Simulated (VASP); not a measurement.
# RbTl3 (Pm-3m) in VASP: a series of runs

The runs below take RbTl3 through single point, with PBEsol+D3(BJ).

Everything below comes from runs of VASP 6.6.1. Logs are shortened: lines on timing, memory, paths and dates and some standing lists are left out, and cuts for length are marked.

**1. The cell of the first run**

The structure is cubic, space group Pm-3m (No. 221). Conventional cell: a = 4.964 Å, b = 4.964 Å, c = 4.964 Å, α = 90.00°, β = 90.00°, γ = 90.00°. Within 4.6 Å of Rb (site symmetry m-3m) lie 12 Tl at 3.51 Å. Within 4.6 Å of Tl (site symmetry 4/mmm) lie 4 Rb at 3.51 Å and 8 Tl at 3.51 Å.

**2. Single point, PBEsol+D3(BJ)**

File INCAR:

```
SYSTEM = RbTl3
ALGO = Normal
EDIFF = 1E-6
ENCUT = 500
GGA = PS
GGA_COMPAT = .False.
ISIF = 2
ISMEAR = -1
IVDW = 12
LASPH = .True.
LCHARG = .True.
LELF = .True.
LREAL = .False.
LVHAR = .True.
LWAVE = .False.
NBANDS = 32
NELM = 120
PREC = Accurate
SIGMA = 0.1
```

File KPOINTS:

```
k-points
0
Gamma
  4 4 4
  0 0 0
```

File POSCAR:

```
RbTl3
1.0
    4.9637411756      0.0000000000      0.0000000000
    0.0000000000      4.9637411756      0.0000000000
    0.0000000000      0.0000000000      4.9637411756
Rb Tl
1 3
Direct
    0.0000000000      0.0000000000      0.0000000000
    0.0000000000      0.5000000000      0.5000000000
    0.5000000000      0.0000000000      0.5000000000
    0.5000000000      0.5000000000      0.0000000000
```

Potentials or basis: VASP PAW PBE potentials, release 64 (Rb_sv, Tl_d).

Command:

```console
$ cat potpaw_PBE.64/Rb_sv/POTCAR potpaw_PBE.64/Tl_d/POTCAR > POTCAR
$ mpirun -np 1 vasp_std > vasp.out
```

OUTCAR:

```text
SYSTEM = RbTl3
   EDIFF = 1E-6
   ENCUT = 500
   GGA = PS
   ISIF = 2
   ISMEAR = -1
   IVDW = 12
   LASPH = .True.
   LREAL = .False.
   NELM = 120
   PREC = Accurate
 IVDW          = 12

 ion  position               nearest neighbor table
   1  0.000  0.000  0.000-   2 3.51   3 3.51   4 3.51   2 3.51   3 3.51   2 3.51   4 3.51   2 3.51
                             3 3.51   4 3.51   3 3.51   4 3.51
   2  0.000  0.500  0.500-   1 3.51   3 3.51   4 3.51   1 3.51   4 3.51   1 3.51   3 3.51   1 3.51
                             3 3.51   4 3.51   4 3.51   3 3.51
   3  0.500  0.000  0.500-   1 3.51   2 3.51   4 3.51   1 3.51   4 3.51   2 3.51   4 3.51   4 3.51
                             1 3.51   2 3.51   1 3.51   2 3.51
   4  0.500  0.500  0.000-   1 3.51   2 3.51   3 3.51   2 3.51   3 3.51   1 3.51   3 3.51   3 3.51
                             1 3.51   2 3.51   2 3.51   1 3.51

  LATTYP: Found a simple cubic cell.
 ALAT       =     4.9637411756

  Lattice vectors:

 A1 = (   4.9637411756,   0.0000000000,   0.0000000000)
 A2 = (   0.0000000000,   4.9637411756,   0.0000000000)
 A3 = (   0.0000000000,   0.0000000000,   4.9637411756)

Analysis of symmetry for initial positions (statically):
=====================================================================
 Subroutine PRICEL returns:
 Original cell was already a primitive cell.

 Routine SETGRP: Setting up the symmetry group for a
 simple cubic supercell.

 Subroutine GETGRP returns: Found 48 space group operations
 (whereof 48 operations were pure point group operations)
 out of a pool of 48 trial point group operations.

The static configuration has the point symmetry O_h .

Analysis of symmetry for dynamics (positions and initial velocities):
=====================================================================
 Subroutine PRICEL returns:
 Original cell was already a primitive cell.

 Routine SETGRP: Setting up the symmetry group for a
 simple cubic supercell.

 Subroutine GETGRP returns: Found 48 space group operations
 (whereof 48 operations were pure point group operations)
 out of a pool of 48 trial point group operations.

The dynamic configuration has the point symmetry O_h .

 Subroutine INISYM returns: Found 48 space group operations
 (whereof 48 operations are pure point group operations),
 and found     1 'primitive' translations

----------------------------------------------------------------------------------------

                                     Primitive cell

  volume of cell :     122.3003

  direct lattice vectors                    reciprocal lattice vectors
     4.963741176  0.000000000  0.000000000     0.201460947  0.000000000  0.000000000
     0.000000000  4.963741176  0.000000000     0.000000000  0.201460947  0.000000000
     0.000000000  0.000000000  4.963741176     0.000000000  0.000000000  0.201460947

  length of vectors
     4.963741176  4.963741176  4.963741176     0.201460947  0.201460947  0.201460947

  position of ions in fractional coordinates (direct lattice)
     0.000000000  0.000000000  0.000000000
     0.000000000  0.500000000  0.500000000
     0.500000000  0.000000000  0.500000000
     0.500000000  0.500000000  0.000000000

  ion indices of the primitive-cell ions
   primitive index   ion index
                 1           1
                 2           2
                 3           3
                 4           4

----------------------------------------------------------------------------------------

 KPOINTS: k-points

Automatic generation of k-mesh.
 Grid dimensions read from file:
 generate k-points for:    4    4    4

 Generating k-lattice:

  Cartesian coordinates                     Fractional coordinates (reciprocal lattice)
     0.050365237  0.000000000  0.000000000     0.250000000  0.000000000  0.000000000
     0.000000000  0.050365237  0.000000000     0.000000000  0.250000000  0.000000000
     0.000000000  0.000000000  0.050365237     0.000000000  0.000000000  0.250000000

  Length of vectors
     0.050365237  0.050365237  0.050365237

  Shift w.r.t. Gamma in fractional coordinates (k-lattice)
     0.000000000  0.000000000  0.000000000

 Subroutine IBZKPT returns following result:
 ===========================================

 Found     10 irreducible k-points:

 Following reciprocal coordinates:
            Coordinates               Weight
  0.000000  0.000000  0.000000      1.000000
  0.250000  0.000000  0.000000      6.000000
  0.500000  0.000000  0.000000      3.000000
  0.250000  0.250000  0.000000     12.000000
  0.500000  0.250000  0.000000     12.000000
  0.500000  0.500000  0.000000      3.000000
  0.250000  0.250000  0.250000      8.000000
  0.500000  0.250000  0.250000     12.000000
  0.500000  0.500000  0.250000      6.000000
  0.500000  0.500000  0.500000      1.000000
   k-points           NKPTS =     10   k-points in BZ     NKDIM =     10   number of bands    NBANDS=     32
   number of dos      NEDOS =    301   number of ions     NIONS =      4
   total plane-waves  NPLWV =  46656
   dimension x,y,z NGX =    36 NGY =   36 NGZ =   36
   dimension x,y,z NGXF=    72 NGYF=   72 NGZF=   72
   ions per type =               1   3
   NGX,Y,Z   is equivalent  to a cutoff of  12.06, 12.06, 12.06 a.u.
   NGXF,Y,Z  is equivalent  to a cutoff of  24.11, 24.11, 24.11 a.u.
 SYSTEM =  RbTl3
   PREC   = accura    normal or accurate (medium, high low for compatibility)
   ISTART =      0    job   : 0-new  1-cont  2-samecut
   ICHARG =      2    charge: 1-file 2-atom 10-const
   ISPIN  =      1    spin polarized calculation?
   LNONCOLLINEAR =      F non collinear calculations
   LSORBIT =      F    spin-orbit coupling
   LASPH  =      T    aspherical Exc in radial PAW
   ENCUT  =  500.0 eV  36.75 Ry    6.06 a.u.   9.05  9.05  9.05*2*pi/ulx,y,z
   NELM   =    120;   NELMIN=  2; NELMDL= -5     # of ELM steps
   EDIFF  = 0.1E-05   stopping-criterion for ELM
   LREAL  =      F    real-space projection
   EDIFFG = 0.1E-04   stopping-criterion for IOM
   NSW    =      0    number of steps for IOM
   IBRION =     -1    ionic relax: 0-MD 1-quasi-New 2-CG
   NFREE  =      0    steps in history (QN), initial steepest desc. (CG)
   ISIF   =      2    stress and relaxation
   ISYM   =      2    0-nonsym 1-usesym 2-fastsym
   POTIM  = 0.5000    time-step for ionic-motion
   TEBEG  =    0.0;   TEEND  =   0.0 temperature during run
   PSTRESS=    0.0 pullay stress
   NELECT =      48.0000    total number of electrons
   NUPDOWN=      -1.0000    fix difference up-down
   EMIN   =  10.00;   EMAX   =-10.00  energy-range for DOS
   EFERMI =   0.00;   METHOD = LEGACY
   ISMEAR =    -1;   SIGMA  =   0.10  broadening in eV -4-tet -1-fermi 0-gaus
   EFERMI_NEDOS =   21; number of points for ismear=-14 and -15
   IALGO  =     38    algorithm
   IMIX   =      4    mixing-type and parameters
     AMIX     =   0.40;   BMIX     =  1.00
     AMIX_MAG =   1.60;   BMIX_MAG =  1.00
  volume/ion in A,a.u.               =      30.58       206.33
  Fermi-wavevector in a.u.,A,eV,Ry     =   1.198614  2.265053 19.547166  1.436676
  Thomas-Fermi vector in A             =   2.334499
   LORBIT       =      0    0 simple, 1 ext, 2 COOP (PROOUT), +10 PAW based schemes
   GGA     = PS    functional components
   LHFCALC =     F    Hartree Fock is set to
   AEXX    =    0.0000 exact exchange contribution
   IVDW    =    12    specifies the selected vdW correction
   LEPSILON=     F    determine dielectric tensor
   LRPA    =     F    only Hartree local field effects (RPA)
 non-spin polarized calculation
  energy-cutoff  :      500.00
  volume of cell :      122.30
 maximum number of plane-waves:      3136
   NGX = 19   NGY = 19   NGZ = 19

 number of electron      47.9999972 magnetization

 Free energy of the ion-electron system (eV)
  ---------------------------------------------------
  ext. energy  EPLUGINS =         0.00000000
  ---------------------------------------------------
  free energy    TOTEN  =        -8.71025278 eV

  energy without entropy =       -8.63967721  energy(sigma->0) =       -8.67496500

 E-fermi :   4.9495     XC(G=0):  -9.7872

 val. band max:        4.8366952066   @ k =   0.2500   0.2500   0.0000
 cond. band min:       5.2290491394   @ k =   0.5000   0.2500   0.0000
 fundamental gap:      0.3923539328
 Fermi energy:         4.9494684502

 k-point     1 :       0.0000    0.0000    0.0000
  band No.  band energies     occupation
      1     -22.2121      2.00000
      2      -6.8021      2.00000
      3      -6.8021      2.00000
      4      -6.8021      2.00000
      5      -6.7714      2.00000
      6      -6.6674      2.00000
[... 24 lines left out ...]
     31       9.8464      0.00000
     32      10.4998      0.00000

 k-point     2 :       0.2500    0.0000    0.0000
  band No.  band energies     occupation
      1     -22.2103      2.00000
      2      -6.8971      2.00000
      3      -6.8513      2.00000
      4      -6.8513      2.00000
      5      -6.7828      2.00000
      6      -6.6707      2.00000
[... 24 lines left out ...]
     31      10.5428      0.00000
     32      10.8555      0.00000

 k-point     3 :       0.5000    0.0000    0.0000
  band No.  band energies     occupation
      1     -22.2084      2.00000
      2      -7.0472      2.00000
      3      -6.9319      2.00000
      4      -6.9319      2.00000
      5      -6.7604      2.00000
      6      -6.5922      2.00000
[... 24 lines left out ...]
     31      10.1538      0.00000
     32      10.5900      0.00000

 k-point     4 :       0.2500    0.2500    0.0000
  band No.  band energies     occupation
      1     -22.2086      2.00000
      2      -6.9723      2.00000
      3      -6.9447      2.00000
      4      -6.7858      2.00000
      5      -6.7123      2.00000
      6      -6.6757      2.00000
[... 164 lines left out ...]
     31      11.0002      0.00000
     32      11.2921      0.00000

 k-point     9 :       0.5000    0.5000    0.2500
  band No.  band energies     occupation
      1     -22.2048      2.00000
      2      -6.9600      2.00000
      3      -6.7566      2.00000
      4      -6.7566      2.00000
      5      -6.6513      2.00000
      6      -6.6513      2.00000
[... 24 lines left out ...]
     31      10.9358      0.00000
     32      11.8867      0.00000

 k-point    10 :       0.5000    0.5000    0.5000
  band No.  band energies     occupation
      1     -22.2040      2.00000
      2      -6.6887      2.00000
      3      -6.6832      2.00000
      4      -6.6832      2.00000
      5      -6.6832      2.00000
      6      -6.6203      2.00000
[... 24 lines left out ...]
     31      12.4193      0.00000
     32      12.4304      0.00000

------------------------ aborting loop because EDIFF is reached ----------------------------------------

 Edisp (eV)   -1.42816

 E8    (eV) :    -1.0777

  FORCE on cell =-STRESS in cart. coord.  units (eV):
  Direction    XX          YY          ZZ          XY          YZ          ZX
  --------------------------------------------------------------------------------------
  -------------------------------------------------------------------------------------
  Total      -0.17582    -0.17582    -0.17582     0.00000    -0.00000     0.00000
  in kB      -2.30324    -2.30324    -2.30324     0.00000    -0.00000     0.00000
  external pressure =       -2.30 kB  Pullay stress =        0.00 kB

 VOLUME and BASIS-vectors are now :
 -----------------------------------------------------------------------------
  energy-cutoff  :      500.00
  volume of cell :      122.30
      direct lattice vectors                 reciprocal lattice vectors
     4.963741176  0.000000000  0.000000000     0.201460947  0.000000000  0.000000000
     0.000000000  4.963741176  0.000000000     0.000000000  0.201460947  0.000000000
     0.000000000  0.000000000  4.963741176     0.000000000  0.000000000  0.201460947

 POSITION                                       TOTAL-FORCE (eV/Angst)
 -----------------------------------------------------------------------------------
      0.00000      0.00000      0.00000         0.000000      0.000000      0.000000
      0.00000      2.48187      2.48187         0.000000      0.000000      0.000000
      2.48187      0.00000      2.48187         0.000000      0.000000      0.000000
      2.48187      2.48187      0.00000         0.000000      0.000000      0.000000
 -----------------------------------------------------------------------------------
    total drift:                                0.000000      0.000000      0.000000

  FREE ENERGIE OF THE ION-ELECTRON SYSTEM (eV)
  ---------------------------------------------------
  free  energy   TOTEN  =       -10.1384082814 eV

  energy  without entropy=      -10.0678327129  energy(sigma->0) =      -10.10312050
```

It took 46 s on 1 thread of Intel Xeon 8481C, shared host; peak memory 0.22 GiB.

What came out:

```
Free energy                : -10.1384 eV
Pressure                   : -0.2 GPa
Band gap on the k mesh     : zero (bands 24 and 25 overlap by 1.78 eV)
Dispersion energy per atom : -0.357 eV
```

Levels at points of the mesh, in eV from the Fermi level:
| k point | band 20 | band 21 | band 22 | band 23 | band 24 | band 25 | band 26 | band 27 | band 28 | band 29 |
| --- | --- | --- | --- | --- | --- | --- | --- | --- | --- | --- |
| (0.00, 0.00, 0.00) | -8.89 | -4.10 | -4.10 | -0.63 | -0.63 | -0.63 | 3.70 | 3.70 | 3.70 | 4.35 |
| (0.50, 0.00, 0.00) | -7.32 | -6.75 | -3.84 | -0.21 | -0.21 | 0.79 | 1.90 | 2.24 | 2.24 | 2.90 |
| (0.50, 0.50, 0.00) | -6.62 | -5.79 | -5.79 | -2.07 | 0.87 | 1.26 | 1.26 | 2.26 | 2.55 | 2.55 |
| (0.50, 0.50, 0.50) | -5.70 | -5.70 | -5.70 | -2.74 | -0.91 | -0.91 | -0.91 | 4.49 | 7.04 | 7.04 |

Caveat: three body term missing; the PAW data sets were made with another functional, which shifts forces and pressure a little; spin-orbit coupling is left out, which moves the levels of the heavy elements.

**3. Single point, PBEsol+D3(BJ)**

This run uses another cell than the first one, of 65.24 Å³/atom.

File INCAR:

```
SYSTEM = RbTl3
  ALGO = Normal
  EDIFF = 1E-6
  ENCUT = 500
  GGA = PS
  GGA_COMPAT = .False.
  ISIF = 2
  ISMEAR = -1
  IVDW = 12
  LASPH = .True.
  LCHARG = .False.
  LREAL = .False.
  LWAVE = .False.
  NBANDS = 32
  NELM = 120
  PREC = Accurate
  SIGMA = 0.1
```

File KPOINTS:

```
k-points
0
Gamma
  3 3 3
  0 0 0
```

File POSCAR:

```
RbTl3
1.0
    6.3903905569      0.0000000000      0.0000000000
    0.0000000000      6.3903905569      0.0000000000
    0.0000000000      0.0000000000      6.3903905569
Rb Tl
1 3
Direct
    0.0000000000      0.0000000000      0.0000000000
    0.5000000000      0.0000000000      0.0000000000
    0.0000000000      0.0000000000      0.5000000000
    0.0000000000      0.5000000000      0.0000000000
```

Potentials or basis: VASP PAW PBE potentials, release 64 (Rb_sv, Tl_d).

Command:

```console
$ cat potpaw_PBE.64/Rb_sv/POTCAR potpaw_PBE.64/Tl_d/POTCAR > POTCAR
$ mpirun -np 1 vasp_std > vasp.out
```

Run time: 65 s. Hardware: 1 thread of Intel Xeon 8481C, shared host; peak memory 0.32 GiB.

It converged, with:

```
Free energy                : -5.6512 eV
Pressure                   : 0.0 GPa
Band gap on the k mesh     : zero (bands 24 and 25 overlap by 0.61 eV)
Dispersion energy per atom : -0.186 eV
```

Levels at points of the mesh, in eV from the Fermi level:
```tsv
k point	band 21	band 22	band 23	band 24	band 25	band 26
(0.00, 0.00, 0.00)	-5.99	-5.99	0.08	0.08	0.08	1.97
```

Caveat: three body term missing; the PAW data sets were made with another functional, which shifts forces and pressure a little; spin-orbit coupling is left out, which moves the levels of the heavy elements.

(Part 1 of 2 ends here.)

The gap in the log of VASP goes by the Fermi energy; the results here count the filled bands.